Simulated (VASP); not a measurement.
```
PbI2
1.0
    2.31366    -4.00738     0.00000
    2.31366     4.00738     0.00000
    0.00000     0.00000     7.24453
Pb I
1 2
Direct
  0.00000   0.00000   0.00000
  0.33333   0.66667   0.25721
  0.66667   0.33333   0.74279
```

Level of theory: r2SCAN meta-GGA, VASP's PBE PAW potentials (set 64) (plane waves; VASP). Settings: 400 eV cut-off, 5×5×3 Γ-centred mesh, Gaussian smearing of 0.050 eV, potentials Pb_d I.

Task: Estimate the energy per atom (σ→0).

Result: 
| Quantity | Result |
|---|---|
| energy per atom (σ→0) | -35.896 eV/atom |

Only differences to runs with the same potentials and settings are physical.

The compound is PbI2 in the 1T layered structure. It was relaxed first, which changed the volume by +7 %. The start is the result of an earlier pass.
